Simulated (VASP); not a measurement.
These are PBEsol GGA, VASP's PBE PAW potentials (set 64) (plane waves; VASP) values and carry that method's errors.

VASP ran on this input.

**POSCAR**
```
Sb atom
1
   12.0000000000     0.0000000000     0.0000000000
    0.0000000000    12.5000000000     0.0000000000
    0.0000000000     0.0000000000    13.0000000000
Sb
1
Direct
  0.0000000000   0.0000000000   0.0000000000
```

**KPOINTS**
```
kpoints
0
G
1 1 1
```

INCAR:
```
SYSTEM = Sb atom
PREC = Normal
ENCUT = 520
EDIFF = 1E-6
NELM = 200
ALGO = All
LREAL = .FALSE.
LASPH = .TRUE.
ISMEAR = 0
SIGMA = 0.01
GGA = PS
LMAXMIX = 4
ISPIN = 2
MAGMOM = 3
LORBIT = 10
LWAVE = .FALSE.
LCHARG = .FALSE.
ISYM = 0
NUPDOWN = 3
```

POTCAR, in this order: Sb (PBE.64 set). Program: vasp_gam. Read from the step before: WAVECAR.

Output

### OSZICAR
```
       N       E                     dE             d eps       ncg     rms           ort
SDA:   1    -0.144355212665E+01   -0.14436E+01    0.00000E+00     8   0.492E-02   0.000E+00
CGA:   2    -0.144503516818E+01   -0.14830E-02   -0.14822E-02     8   0.639E-03   0.827E-05
CGA:   3    -0.144525400410E+01   -0.21884E-03   -0.21766E-03     8   0.135E-03   0.902E-05
CGA:   4    -0.144530204191E+01   -0.48038E-04   -0.47560E-04     8   0.330E-04   0.387E-05
CGA:   5    -0.144531504145E+01   -0.13000E-04   -0.12807E-04     8   0.829E-05   0.136E-05
CGA:   6    -0.144531835715E+01   -0.33157E-05   -0.32628E-05     8   0.172E-05   0.413E-06
CGA:   7    -0.144531902313E+01   -0.66598E-06   -0.65567E-06     8   0.295E-06   0.103E-06
   1 F= -.14453190E+01 E0= -.14453190E+01  d E =-.305981E-32  mag=     3.0000
```

**OUTCAR**
```
------------------------ aborting loop because EDIFF is reached ----------------------------------------
  FORCE on cell =-STRESS in cart. coord.  units (eV):
  Direction    XX          YY          ZZ          XY          YZ          ZX
  --------------------------------------------------------------------------------------
  Total        0.0005448      0.0003684     -0.0001370      0.0000000     -0.0000000     -0.0000000
  in kB        0.0004476      0.0003027     -0.0001126      0.0000000     -0.0000000     -0.0000000
  external PRESSURE =       0.0002126 kB  Pullay stress =       0.0000000 kB
  volume of cell :     1950.00
      direct lattice vectors                 reciprocal lattice vectors
    12.000000000  0.000000000  0.000000000     0.083333333  0.000000000  0.000000000
     0.000000000 12.500000000  0.000000000     0.000000000  0.080000000  0.000000000
     0.000000000  0.000000000 13.000000000     0.000000000  0.000000000  0.076923077
 POSITION                                       TOTAL-FORCE (eV/Angst)
 -----------------------------------------------------------------------------------
      0.00000      0.00000      0.00000        -0.000000      0.000000      0.000000
 -----------------------------------------------------------------------------------
    total drift:                               -0.000000      0.000000      0.000000
  FREE ENERGIE OF THE ION-ELECTRON SYSTEM (eV)
  ---------------------------------------------------
  free  energy   TOTEN  =        -1.4453190231 eV

  energy  without entropy=       -1.4453190231  energy(sigma->0) =       -1.44531902

 total charge

# of ion       s       p       d       tot
------------------------------------------
    1        1.245   1.077   0.000   2.321

 magnetization (x)

# of ion       s       p       d       tot
------------------------------------------
    1       -0.006   1.077  -0.000   1.070
```
(Selected blocks of OUTCAR.)

The three 5p electrons have parallel spins, as in the atom's ground state by Hund's rule.

The cell is a free atom in a box.
